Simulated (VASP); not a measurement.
Level of theory: PBEsol GGA, VASP's PBE PAW potentials (set 64) (plane waves; VASP).

Input for VASP

INCAR:
```
SIGMA  =  0.05   ! width (eV)
PREC  =  Accurate
ENCUT  =  400   ! plane-wave cut-off (eV)
LREAL  =  .FALSE.   ! projection in real space or not
EDIFF  =  1E-6   ! SCF stop (eV)
LASPH  =  .TRUE.
NELM  =  100
GGA  =  PS
EDIFFG  =  -0.01   ! ionic stop
SYSTEM  =  HgS
IBRION  =  2
ISIF  =  3   ! ions, shape and volume
NSW  =  60   ! most ionic steps
LMAXMIX  =  6   ! l cut-off of mixed one-centre charges
ALGO  =  Normal   ! blocked Davidson
LCHARG  =  .FALSE.
LWAVE  =  .FALSE.
ISMEAR  =  0
```

File KPOINTS:
```
Automatic mesh
0
gamma
  7 7 7
```

File POSCAR:
```
HgS
1.0
  0.0000000000   2.9250000000   2.9250000000
  2.9250000000   0.0000000000   2.9250000000
  2.9250000000   2.9250000000   0.0000000000
Hg S
1 1
Cart
  0.0000000000   0.0000000000   0.0000000000
  1.4625000000   1.4625000000   1.4625000000
```

POTCAR, in this order: Hg S (PBE.64 set). Program: vasp_std.

What VASP printed:

**OUTCAR**
```
 ion  position               nearest neighbor table
   1  0.000  0.000  0.000-   2 2.53   2 2.53   2 2.53   2 2.53
   2  0.250  0.250  0.250-   1 2.53   1 2.53   1 2.53   1 2.53
  LATTYP: Found a face centered cubic cell.
 ALAT       =     5.8500000000
 Subroutine PRICEL returns:
 Original cell was already a primitive cell.
 Subroutine GETGRP returns: Found 24 space group operations
The static configuration has the point symmetry T_d .
The dynamic configuration has the point symmetry T_d .
 Subroutine INISYM returns: Found 24 space group operations
 Subroutine IBZKPT returns following result:
 Found     20 irreducible k-points:

 Following reciprocal coordinates:
            Coordinates               Weight
  0.000000  0.000000  0.000000      1.000000
  0.142857  0.000000  0.000000      8.000000
  0.285714  0.000000  0.000000      8.000000
  0.428571  0.000000  0.000000      8.000000
  0.142857  0.142857  0.000000      6.000000
  0.285714  0.142857  0.000000     24.000000
  0.428571  0.142857  0.000000     24.000000
 -0.428571  0.142857  0.000000     24.000000
 -0.285714  0.142857  0.000000     24.000000
 -0.142857  0.142857  0.000000     12.000000
  0.285714  0.285714  0.000000      6.000000
  0.428571  0.285714  0.000000     24.000000
 -0.428571  0.285714  0.000000     24.000000
 -0.285714  0.285714  0.000000     12.000000
  0.428571  0.428571  0.000000      6.000000
 -0.428571  0.428571  0.000000     12.000000
  0.428571  0.285714  0.142857     24.000000
 -0.428571  0.285714  0.142857     48.000000
 -0.428571  0.428571  0.142857     24.000000
 -0.285714  0.428571  0.142857     24.000000
   k-points           NKPTS =     20   k-points in BZ     NKDIM =     20   number of bands    NBANDS=     13
   number of dos      NEDOS =    301   number of ions     NIONS =      2
   total plane-waves  NPLWV =  21952
   dimension x,y,z NGX =    28 NGY =   28 NGZ =   28
...
```

### OSZICAR
```
       N       E                     dE             d eps       ncg     rms          rms(c)
DAV:   1     0.980272660896E+02    0.98027E+02   -0.77784E+03   536   0.101E+03
DAV:   2    -0.178001036642E+01   -0.99807E+02   -0.94404E+02   610   0.263E+02
DAV:   3    -0.565727848395E+01   -0.38773E+01   -0.38637E+01   620   0.540E+01
DAV:   4    -0.568600947215E+01   -0.28731E-01   -0.28726E-01   590   0.478E+00
DAV:   5    -0.568642104126E+01   -0.41157E-03   -0.41157E-03   620   0.560E-01    0.109E+01
DAV:   6    -0.528716827463E+01    0.39925E+00   -0.86714E-01   785   0.150E+01    0.822E+00
DAV:   7    -0.527579335951E+01    0.11375E-01   -0.16815E-01   535   0.351E+00    0.349E+00
DAV:   8    -0.527228740543E+01    0.35060E-02   -0.21461E-02   580   0.216E+00    0.252E-01
DAV:   9    -0.527190293724E+01    0.38447E-03   -0.24112E-03   605   0.846E-01    0.683E-02
DAV:  10    -0.527192059846E+01   -0.17661E-04   -0.19018E-04   545   0.142E-01    0.616E-02
DAV:  11    -0.527192283563E+01   -0.22372E-05   -0.76196E-06   635   0.239E-02    0.493E-02
DAV:  12    -0.527192835011E+01   -0.55145E-05   -0.13982E-05   520   0.507E-02    0.200E-02
DAV:  13    -0.527192803309E+01    0.31702E-06   -0.35397E-06   595   0.143E-02
   1 F= -.52719280E+01 E0= -.52718156E+01  d E =-.527193E+01
       N       E                     dE             d eps       ncg     rms          rms(c)
DAV:   1    -0.539542571148E+01   -0.12350E+00   -0.25091E+00   530   0.211E+01    0.286E+00
DAV:   2    -0.528844392712E+01    0.10698E+00   -0.24788E-01   550   0.787E+00    0.112E+00
DAV:   3    -0.527641001587E+01    0.12034E-01   -0.33381E-02   555   0.214E+00    0.106E+00
DAV:   4    -0.527514190148E+01    0.12681E-02   -0.23093E-03   535   0.466E-01    0.169E-01
DAV:   5    -0.527496966227E+01    0.17224E-03   -0.67865E-04   645   0.432E-01    0.360E-02
DAV:   6    -0.527497331793E+01   -0.36557E-05   -0.81199E-05   540   0.111E-01    0.239E-02
DAV:   7    -0.527497547848E+01   -0.21605E-05   -0.24843E-06   494   0.144E-02    0.108E-02
DAV:   8    -0.527497502613E+01    0.45234E-06   -0.30570E-06   545   0.280E-02
   2 F= -.52749750E+01 E0= -.52748626E+01  d E =-.304699E-02
       N       E                     dE             d eps       ncg     rms          rms(c)
DAV:   1    -0.528655251811E+01   -0.11577E-01   -0.22343E-01   530   0.622E+00    0.783E-01
DAV:   2    -0.527673711594E+01    0.98154E-02   -0.23324E-02   550   0.248E+00    0.300E-01
DAV:   3    -0.527571971547E+01    0.10174E-02   -0.32284E-03   550   0.646E-01    0.283E-01
DAV:   4    -0.527564869194E+01    0.71024E-04   -0.21932E-04   535   0.172E-01    0.334E-02
DAV:   5    -0.527563770998E+01    0.10982E-04   -0.72862E-05   635   0.142E-01    0.202E-02
DAV:   6    -0.527563880634E+01   -0.10964E-05   -0.82405E-06   560   0.377E-02    0.743E-03
DAV:   7    -0.527563903831E+01   -0.23197E-06   -0.14040E-07   260   0.329E-03
   3 F= -.52756390E+01 E0= -.52755266E+01  d E =-.371101E-02
```

**OUTCAR**
```
------------------------ aborting loop because EDIFF is reached ----------------------------------------
  FORCE on cell =-STRESS in cart. coord.  units (eV):
  Direction    XX          YY          ZZ          XY          YZ          ZX
  --------------------------------------------------------------------------------------
  Total        0.0063202      0.0063202      0.0063202     -0.0000000      0.0000000     -0.0000000
  in kB        0.1984302      0.1984302      0.1984302     -0.0000000      0.0000000     -0.0000000
  external PRESSURE =       0.1984302 kB  Pullay stress =       0.0000000 kB
  volume of cell :       51.03
      direct lattice vectors                 reciprocal lattice vectors
    -0.000000000  2.943977039  2.943977039    -0.169838281  0.169838281  0.169838281
     2.943977039  0.000000000  2.943977039     0.169838281 -0.169838281  0.169838281
     2.943977039  2.943977039  0.000000000     0.169838281  0.169838281 -0.169838281
  FREE ENERGIE OF THE ION-ELECTRON SYSTEM (eV)
  ---------------------------------------------------
  free  energy   TOTEN  =        -5.2756390383 eV

  energy  without entropy=       -5.2754141661  energy(sigma->0) =       -5.27552660

 reached required accuracy - stopping structural energy minimisation
```
(Selected blocks of OUTCAR.)

CONTCAR:
```
HgS
   1.00000000000000
    -0.0000000000000000    2.9439770386806750    2.9439770386806750
     2.9439770386806750    0.0000000000000000    2.9439770386806750
     2.9439770386806750    2.9439770386806750    0.0000000000000000
  Hg              S
     1     1
Direct
     0.0000000000000000    0.0000000000000000    0.0000000000000000
     0.2500000000000000    0.2500000000000000    0.2500000000000000
```

File OUTCAR:
```
 val. band max:        1.8402552795   @ k =   0.0000   0.0000   0.0000

 cond. band min:       2.6788665987   @ k =   0.1429   0.0000   0.0000


 Fermi energy:         1.8554836618

 k-point     1 :       0.0000    0.0000    0.0000
  band No.  band energies     occupation
      1     -11.3200      2.00000
      2      -5.1719      2.00000
      3      -5.1719      2.00000
      4      -5.1719      2.00000
      5      -4.2885      2.00000
      6      -4.2885      2.00000
      7       1.2648      2.00000
      8       1.8403      1.33333
      9       1.8403      1.33333
     10       1.8403      1.33333
     11       7.7992      0.00000
     12       7.7992      0.00000
     13       7.7992      0.00000

 k-point     2 :       0.1429    0.0000    0.0000
  band No.  band energies     occupation
      1     -11.2236      2.00000
      2      -5.1371      2.00000
      3      -5.1258      2.00000
      4      -5.1258      2.00000
      5      -4.2913      2.00000
      6      -4.2913      2.00000
      7       0.0993      2.00000
      8       1.6491      2.00000
      9       1.6491      2.00000
     10       2.6789      0.00000
     11       7.3263      0.00000
     12       8.0585      0.00000
     13       8.0585      0.00000

 k-point     3 :       0.2857    0.0000    0.0000
  band No.  band energies     occupation
      1     -10.9998      2.00000
      2      -5.0341      2.00000
      3      -5.0341      2.00000
      4      -4.9188      2.00000
      5      -4.2747      2.00000
      6      -4.2747      2.00000
      7      -1.5399      2.00000
      8       1.2428      2.00000
      9       1.2428      2.00000
     10       3.2395      0.00000
     11       7.4977      0.00000
     12       8.4460      0.00000
     13       8.4460      0.00000

 k-point     4 :       0.4286    0.0000    0.0000
  band No.  band energies     occupation
      1     -10.8133      2.00000
      2      -4.9788      2.00000
      3      -4.9788      2.00000
...
```

Unless said otherwise, spin-orbit coupling is left out, though it shifts the bands of the heavy elements here.

The compound is HgS in the zinc blende structure, metacinnabar; cinnabar is the stable form. This run relaxes it. Symmetry was kept, so distortions that lower it aren't found.
